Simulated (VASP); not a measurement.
A run of VASP 6.6.1 is set up as follows.

Contents of INCAR:

```
PREC = Accurate
ENCUT = 600
EDIFF = 1E-7
ISMEAR = 0
SIGMA = 0.1
LREAL = False
LASPH = True
NELM = 200
ALGO = Normal
ISIF = 3
LWAVE = False
LCHARG = False
GGA = PE
IBRION = 2
NSW = 90
EDIFFG = -0.04
GGA_COMPAT = False
NELMIN = 4
LMAXMIX = 6
```

The input KPOINTS:

```
regular mesh
0
Gamma
  4 4 2
```

The input POSCAR:

```
Nd3BeCl
1.0
    4.3003222100      0.0000000000      0.0000000000
    0.0000000000      4.3003222100      0.0000000000
    0.0000000000      0.0000000000      7.7737345400
Nd Be Cl
3 1 1
Direct
    0.5000000000      0.0000000000      0.5000000000
    0.0000000000      0.5000000000      0.5000000000
    0.5000000000      0.5000000000      0.0000000000
    0.5000000000      0.5000000000      0.5000000000
    0.0000000000      0.0000000000      0.5000000000
```

Potentials or basis: VASP PAW PBE potentials, release 64 (Nd_3, Be, Cl), 4f in core.

Command:

```bash
$ cat potpaw_PBE.64/Nd_3/POTCAR potpaw_PBE.64/Be/POTCAR potpaw_PBE.64/Cl/POTCAR > POTCAR
$ mpirun -np 1 vasp_std > vasp.out
```

Question: Predict the relaxed cell.

Answer: a = 5.664 Å, b = 5.664 Å, c = 5.439 Å, α = 90.00°, β = 90.00°, γ = 90.00°.

Question: What does it give for the space group after relaxing (to 0.1 Å)?

Answer: P4/mmm (No. 123).

Question: Estimate the band gap on the k mesh.

Answer: Zero (bands 21 and 22 overlap by 0.73 eV).

Question: What does it give for the relaxed volume?

Answer: 34.90 Å³/atom.

Stress tensor (GPa, compression positive):
```
0.02 0.00 0.00
0.00 0.02 0.00
0.00 0.00 0.13
```

Caveat: the k points lie up to 0.58 Å⁻¹ apart in the final cell, too coarse for converged energies and pressures of a metal; the electronic state changed during the relaxation; the volume moved by over 15 % at a fixed basis, so the end points are rough; spin-orbit coupling is left out, which moves the levels of the heavy elements; the 4f electrons are frozen in the core, so they carry no moment and show no levels; the run has no spin polarisation. Spin polarisation is off, so any magnetic state and its effect on volume and gap are missing.

Cost: the PBE cell relaxation behind this (5 atoms in its input) took 5.1 min (wall time) on one MPI rank of Intel Xeon 6975P-C (Granite Rapids). The host was shared with other jobs.
